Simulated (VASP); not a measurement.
Here is the system:

```
CELL_PARAMETERS angstrom
      4.15680     0.00000     0.00000
      0.00000     4.15680     0.00000
      0.00000     0.00000     2.66554
ATOMIC_POSITIONS crystal
  Si 0.00000 0.00000 0.00000
  Si 0.50000 0.50000 0.50000
  O  0.30539 0.30539 0.00000
  O  0.80539 0.19461 0.50000
  O  0.19461 0.80539 0.50000
  O  0.69461 0.69461 0.00000
```

The numbers are results of LDA (Ceperley-Alder, Perdew-Zunger), VASP's LDA PAW potentials (set 64) (plane waves; VASP), not measurements. Run with 600 eV cut-off, 8×8×12 Γ-centred mesh, Gaussian smearing of 0.050 eV, potentials Si O.

Each row applies one change to this cell, which was relaxed at other settings and keeps the small stress of the first row; at a fixed cut-off the stress holds a Pulay part, so it need not integrate to ΔE exactly. Stress is in GPa, positive when the cell is compressed; gaps are those on the k-mesh, and 0.00 means metallic.

| change | ΔE (meV/atom) | σxx | σyy | σzz | largest shear component, with its sign (GPa) | largest force (eV/Å) | gap (eV) |
|---|---|---|---|---|---|---|---|
| none | 0.0 | -0.43 | -0.43 | -0.11 | 0.00 | 0.011 | 5.76 |
| uniaxial strain of +0.5 % along z with the ions relaxed | 0.3 | -1.34 | -1.34 | -3.78 | 0.00 | 0.000 | 5.66 |
| uniaxial strain of -0.5 % along z | 0.6 | 0.56 | 0.56 | 3.70 | 0.00 | 0.004 | 5.87 |
| uniaxial strain of +1.0 % along z with the ions relaxed | 1.4 | -2.28 | -2.28 | -7.33 | 0.00 | 0.000 | 5.55 |
| uniaxial strain of -1.0 % along z with the ions relaxed | [?] | [?] | [?] | [?] | [?] | [?] | [?] |
| uniaxial strain of +1.5 % along z with the ions relaxed | [?] | [?] | [?] | [?] | [?] | [?] | [?] |
| uniaxial strain of -1.5 % along z with the ions relaxed | 4.6 | 2.57 | 2.57 | 11.71 | 0.00 | 0.000 | 6.09 |
| uniaxial strain of +2.0 % along z with the ions relaxed | 6.3 | -4.10 | -4.10 | -14.06 | 0.00 | 0.000 | 5.34 |
| uniaxial strain of -2.0 % along z with the ions relaxed | 8.1 | 3.59 | 3.59 | 15.92 | 0.00 | 0.000 | 6.20 |
| uniaxial strain of +2.5 % along z with the ions relaxed | 9.8 | -4.99 | -4.99 | -17.24 | 0.00 | 0.000 | 5.23 |
| uniaxial strain of -2.5 % along z with the ions relaxed | 12.6 | 4.62 | 4.62 | 20.27 | 0.00 | 0.000 | 6.30 |
| uniaxial strain of +3.0 % along z with the ions relaxed | 14.2 | -5.86 | -5.86 | -20.30 | 0.00 | 0.000 | 5.12 |
| uniaxial strain of -3.0 % along z with the ions relaxed | 18.2 | 5.67 | 5.67 | 24.77 | 0.00 | 0.000 | 6.41 |

Problem. Some entries are withheld; supply them.

Solution. 
- uniaxial strain of -1.0 % along z with the ions relaxed, ΔE (meV/atom): 2.1
- uniaxial strain of -1.0 % along z with the ions relaxed, σxx: 1.55
- uniaxial strain of -1.0 % along z with the ions relaxed, σyy: 1.55
- uniaxial strain of -1.0 % along z with the ions relaxed, σzz: 7.63
- uniaxial strain of -1.0 % along z with the ions relaxed, largest shear component, with its sign (GPa): 0.00
- uniaxial strain of -1.0 % along z with the ions relaxed, largest force (eV/Å): 0.004
- uniaxial strain of -1.0 % along z with the ions relaxed, gap (eV): 5.98
- uniaxial strain of +1.5 % along z with the ions relaxed, ΔE (meV/atom): 3.5
- uniaxial strain of +1.5 % along z with the ions relaxed, σxx: -3.20
- uniaxial strain of +1.5 % along z with the ions relaxed, σyy: -3.20
- uniaxial strain of +1.5 % along z with the ions relaxed, σzz: -10.75
- uniaxial strain of +1.5 % along z with the ions relaxed, largest shear component, with its sign (GPa): 0.00
- uniaxial strain of +1.5 % along z with the ions relaxed, largest force (eV/Å): 0.000
- uniaxial strain of +1.5 % along z with the ions relaxed, gap (eV): 5.44

Failed runs are left out, and for metals the shear rows, which the mesh's noise covers.

The compound is SiO2 in the rutile structure, stishovite, a high-pressure form.
